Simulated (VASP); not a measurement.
# LaBi (Fm-3m) in VASP: notebook

The runs below take LaBi through single point, with r2SCAN.

Program: VASP 6.6.1. These are calculated values, not measurements. Logs are shortened: lines on timing, memory, paths and dates and some standing lists are left out, and cuts for length are marked.

### Step 1. The cell of the first run

The structure is cubic, space group Fm-3m (No. 225). Conventional cell: a = 6.662 Å, b = 6.662 Å, c = 6.662 Å, α = 90.00°, β = 90.00°, γ = 90.00°. La (site symmetry m-3m) has 6 Bi at 3.33 Å within 4.4 Å. Bi (site symmetry m-3m) has 6 La at 3.33 Å within 4.4 Å.

### Step 2. Single point, r2SCAN

The input, POSCAR:

```
LaBi
1.0
    0.0000000000      3.3311704802      3.3311704802
    3.3311704802      0.0000000000      3.3311704802
    3.3311704802      3.3311704802      0.0000000000
La Bi
1 1
Direct
    0.0000000000      0.0000000000      0.0000000000
    0.5000000000      0.5000000000      0.5000000000
```

The input, INCAR.step1:

```
SYSTEM = LaBi
PREC = Accurate
ENCUT = 520
ISMEAR = 1
SIGMA = 0.05
LREAL = .FALSE.
LASPH = .TRUE.
NELM = 100
NBANDS = 20
GGA = PE
ALGO = Normal
EDIFF = 1E-4
LWAVE = .TRUE.
LCHARG = .FALSE.
```

The input, INCAR.step2:

```
SYSTEM = LaBi
PREC = Accurate
ENCUT = 520
EDIFF = 1E-6
ISMEAR = 1
SIGMA = 0.05
LREAL = .FALSE.
LASPH = .TRUE.
NELM = 100
ALGO = Normal
ISIF = 2
LWAVE = .FALSE.
LCHARG = .TRUE.
METAGGA = R2SCAN
LMIXTAU = .TRUE.
LELF = .TRUE.
LVHAR = .TRUE.
NBANDS = 20
ISTART = 1
```

The input, KPOINTS:

```
Automatic mesh
0
G
  7 7 7
  0 0 0
```

Potentials or basis: VASP PAW PBE potentials, release 64 (La, Bi_d).

On the command line:

```bash
$ cat potpaw_PBE.64/La/POTCAR potpaw_PBE.64/Bi_d/POTCAR > POTCAR
$ cp INCAR.step1 INCAR
$ mpirun -np 1 vasp_std > vasp.out
$ cp INCAR.step2 INCAR
$ mpirun -np 1 vasp_std > vasp.out
```

OUTCAR:

```text
SYSTEM = LaBi
   PREC = Accurate
   ENCUT = 520
   EDIFF = 1E-6
   ISMEAR = 1
   LREAL = .FALSE.
   LASPH = .TRUE.
   NELM = 100
   ISIF = 2
   METAGGA = R2SCAN
   ISTART = 1

 ion  position               nearest neighbor table
   1  0.000  0.000  0.000-   2 3.33   2 3.33   2 3.33   2 3.33   2 3.33   2 3.33
   2  0.500  0.500  0.500-   1 3.33   1 3.33   1 3.33   1 3.33   1 3.33   1 3.33

  LATTYP: Found a face centered cubic cell.
 ALAT       =     6.6623409604

  Lattice vectors:

 A1 = (   0.0000000000,   3.3311704802,   3.3311704802)
 A2 = (   3.3311704802,   0.0000000000,   3.3311704802)
 A3 = (   3.3311704802,   3.3311704802,   0.0000000000)

Analysis of symmetry for initial positions (statically):
=====================================================================
 Subroutine PRICEL returns:
 Original cell was already a primitive cell.

 Routine SETGRP: Setting up the symmetry group for a
 face centered cubic supercell.

 Subroutine GETGRP returns: Found 48 space group operations
 (whereof 48 operations were pure point group operations)
 out of a pool of 48 trial point group operations.

The static configuration has the point symmetry O_h .

Analysis of symmetry for dynamics (positions and initial velocities):
=====================================================================
 Subroutine PRICEL returns:
 Original cell was already a primitive cell.

 Routine SETGRP: Setting up the symmetry group for a
 face centered cubic supercell.

 Subroutine GETGRP returns: Found 48 space group operations
 (whereof 48 operations were pure point group operations)
 out of a pool of 48 trial point group operations.

The dynamic configuration has the point symmetry O_h .

 Subroutine INISYM returns: Found 48 space group operations
 (whereof 48 operations are pure point group operations),
 and found     1 'primitive' translations

----------------------------------------------------------------------------------------

                                     Primitive cell

  volume of cell :      73.9300

  direct lattice vectors                    reciprocal lattice vectors
     0.000000000  3.331170480  3.331170480    -0.150097392  0.150097392  0.150097392
     3.331170480  0.000000000  3.331170480     0.150097392 -0.150097392  0.150097392
     3.331170480  3.331170480  0.000000000     0.150097392  0.150097392 -0.150097392

[... 72 lines left out ...]
   ISPIN  =      1    spin polarized calculation?
   LNONCOLLINEAR =      F non collinear calculations
   LSORBIT =      F    spin-orbit coupling
   LASPH  =      T    aspherical Exc in radial PAW
   ENCUT  =  520.0 eV  38.22 Ry    6.18 a.u.   8.76  8.76  8.76*2*pi/ulx,y,z
   NELM   =    100;   NELMIN=  2; NELMDL=  0     # of ELM steps
   EDIFF  = 0.1E-05   stopping-criterion for ELM
   LREAL  =      F    real-space projection
   EDIFFG = 0.1E-04   stopping-criterion for IOM
   NSW    =      0    number of steps for IOM
   IBRION =     -1    ionic relax: 0-MD 1-quasi-New 2-CG
   NFREE  =      0    steps in history (QN), initial steepest desc. (CG)
   ISIF   =      2    stress and relaxation
   ISYM   =      2    0-nonsym 1-usesym 2-fastsym
   POTIM  = 0.5000    time-step for ionic-motion
   TEBEG  =    0.0;   TEEND  =   0.0 temperature during run
   PSTRESS=    0.0 pullay stress
   NELECT =      26.0000    total number of electrons
   NUPDOWN=      -1.0000    fix difference up-down
   EMIN   =  10.00;   EMAX   =-10.00  energy-range for DOS
   EFERMI =   0.00;   METHOD = LEGACY
   ISMEAR =     1;   SIGMA  =   0.05  broadening in eV -4-tet -1-fermi 0-gaus
   EFERMI_NEDOS =   21; number of points for ismear=-14 and -15
   IALGO  =     38    algorithm
   IMIX   =      4    mixing-type and parameters
     AMIX     =   0.40;   BMIX     =  1.00
     AMIX_MAG =   1.60;   BMIX_MAG =  1.00
  volume/ion in A,a.u.               =      36.96       249.45
  Fermi-wavevector in a.u.,A,eV,Ry     =   1.155560  2.183691 18.168110  1.335318
  Thomas-Fermi vector in A             =   2.292187
   LORBIT       =      0    0 simple, 1 ext, 2 COOP (PROOUT), +10 PAW based schemes
   METAGGA = R2SCAN    functional components
   LHFCALC =     F    Hartree Fock is set to
   AEXX    =    0.0000 exact exchange contribution
   IVDW    =     0    specifies the selected vdW correction
   LEPSILON=     F    determine dielectric tensor
   LRPA    =     F    only Hartree local field effects (RPA)
 non-spin polarized calculation
 Methfessel and Paxton  Order N= 1 SIGMA  =   0.05
  energy-cutoff  :      520.00
  volume of cell :       73.93
 maximum number of plane-waves:      2009
   NGX = 17   NGY = 17   NGZ = 17

 number of electron      26.0000006 magnetization

 Free energy of the ion-electron system (eV)
  ---------------------------------------------------
  ext. energy  EPLUGINS =         0.00000000
  ---------------------------------------------------
  free energy    TOTEN  =       -90.88323396 eV

  energy without entropy =      -90.88298996  energy(sigma->0) =      -90.88315263

 E-fermi :   6.5870     XC(G=0):  -9.9592

 val. band max:        6.5870147004   @ k =   0.4286   0.4286   0.0000
 cond. band min:       6.7120995826   @ k =   0.0000   0.0000   0.0000
 fundamental gap:      0.1250848822
 Fermi energy:         6.5870487490

 k-point     1 :       0.0000    0.0000    0.0000
  band No.  band energies     occupation
      1     -27.5476      2.00000
      2     -15.6529      2.00000
      3     -15.6529      2.00000
      4     -15.6010      2.00000
      5     -15.6010      2.00000
      6     -15.6010      2.00000
[... 449 lines left out ...]
     19       8.8620      0.00000
     20       8.8919      0.00000

------------------------ aborting loop because EDIFF is reached ----------------------------------------

  FORCE on cell =-STRESS in cart. coord.  units (eV):
  Direction    XX          YY          ZZ          XY          YZ          ZX
  --------------------------------------------------------------------------------------
  -------------------------------------------------------------------------------------
  Total       -0.0621695     -0.0621695     -0.0621695      0.0000000      0.0000000     -0.0000000
  in kB       -1.3473097     -1.3473097     -1.3473097      0.0000000      0.0000000     -0.0000000
  external PRESSURE =      -1.3473097 kB  Pullay stress =       0.0000000 kB

 VOLUME and BASIS-vectors are now :
 -----------------------------------------------------------------------------
  energy-cutoff  :      520.00
  volume of cell :       73.93
      direct lattice vectors                 reciprocal lattice vectors
     0.000000000  3.331170480  3.331170480    -0.150097392  0.150097392  0.150097392
     3.331170480  0.000000000  3.331170480     0.150097392 -0.150097392  0.150097392
     3.331170480  3.331170480  0.000000000     0.150097392  0.150097392 -0.150097392

 POSITION                                       TOTAL-FORCE (eV/Angst)
 -----------------------------------------------------------------------------------
      0.00000      0.00000      0.00000        -0.000000     -0.000000     -0.000000
      3.33117      3.33117      3.33117         0.000000      0.000000      0.000000
 -----------------------------------------------------------------------------------
    total drift:                                0.000000     -0.000000      0.000000

  FREE ENERGIE OF THE ION-ELECTRON SYSTEM (eV)
  ---------------------------------------------------
  free  energy   TOTEN  =       -90.8832339642 eV

  energy  without entropy=      -90.8829899614  energy(sigma->0) =      -90.88315263
```

Run time: 3.5 min. Hardware: 1 thread of Intel Xeon 8259CL, shared host; peak memory 0.24 GiB.

What came out:

- Free energy: -90.8832 eV
- Pressure: -0.1 GPa
- Band gap on the k mesh: zero (bands 13 and 14 overlap by 0.13 eV)

Caveat: the PAW data sets were made with another functional, which shifts forces and pressure a little; spin-orbit coupling is left out, which moves the levels of the heavy elements.

### Step 3. Single point, r2SCAN

This run uses another cell than the first one, of 37.52 Å³/atom.

The input, POSCAR:

```
LaBi
1.0
    0.0000000000      3.3477437405      3.3477437405
    3.3477437405      0.0000000000      3.3477437405
    3.3477437405      3.3477437405      0.0000000000
La Bi
1 1
Direct
    0.0000000000      0.0000000000      0.0000000000
    0.5000000000      0.5000000000      0.5000000000
```

The input, INCAR.step1:

```
SYSTEM = LaBi
ALGO     = Normal         ! electronic algorithm
EDIFF    = 1E-4           ! SCF threshold, eV
ENCUT    = 520            ! plane-wave cutoff, eV
GGA      = PE             ! functional
ISMEAR   = 1              ! smearing method
LASPH    = .TRUE.         ! aspherical terms in the spheres
LCHARG   = .FALSE.        ! write CHGCAR
LREAL    = .FALSE.        ! projectors in reciprocal space
LWAVE    = .TRUE.         ! write WAVECAR
NBANDS   = 20             ! bands
NELM     = 80             ! most SCF steps
PREC     = Accurate       ! precision mode
SIGMA    = 0.05           ! smearing width, eV
```

The input, INCAR.step2:

```
SYSTEM = LaBi
ALGO     = Normal         ! electronic algorithm
EDIFF    = 1E-7           ! SCF threshold, eV
ENCUT    = 520            ! plane-wave cutoff, eV
ISIF     = 2              ! what is computed and relaxed
ISMEAR   = 1              ! smearing method
ISTART   = 1            
LASPH    = .TRUE.         ! aspherical terms in the spheres
LCHARG   = .FALSE.        ! write CHGCAR
LMIXTAU  = .TRUE.       
LREAL    = .FALSE.        ! projectors in reciprocal space
LWAVE    = .FALSE.        ! write WAVECAR
METAGGA  = R2SCAN         ! meta-GGA
NBANDS   = 20             ! bands
NELM     = 80             ! most SCF steps
PREC     = Accurate       ! precision mode
SIGMA    = 0.05           ! smearing width, eV
```

The input, KPOINTS:

```
k-points
0
G
  7 7 7
  0 0 0
```

Potentials or basis: VASP PAW PBE potentials, release 64 (La, Bi_d).

On the command line:

```bash
$ cat potpaw_PBE.64/La/POTCAR potpaw_PBE.64/Bi_d/POTCAR > POTCAR
$ cp INCAR.step1 INCAR
$ mpirun -np 1 vasp_std > vasp.out
$ cp INCAR.step2 INCAR
$ mpirun -np 1 vasp_std > vasp.out
```

It took 5.2 min on 1 thread of Intel Xeon 8259CL, shared host; peak memory 0.24 GiB.

The run converged. Its results:

```yaml
Free_energy: -90.8800 eV
Pressure: -0.9 GPa
Band_gap_on_the_k_mesh: zero (bands 13 and 14 overlap by 0.09 eV)
```

Levels at points of the mesh, in eV from the Fermi level:
| k point | band 11 | band 12 | band 13 | band 14 | band 15 | band 16 |
| --- | --- | --- | --- | --- | --- | --- |
| (0.00, 0.00, 0.00) | 0.09 | 0.09 | 0.09 | 1.35 | 1.35 | 1.35 |

Caveat: the PAW data sets were made with another functional, which shifts forces and pressure a little; spin-orbit coupling is left out, which moves the levels of the heavy elements.

The gap in the log of VASP goes by the Fermi energy; the results here count the filled bands.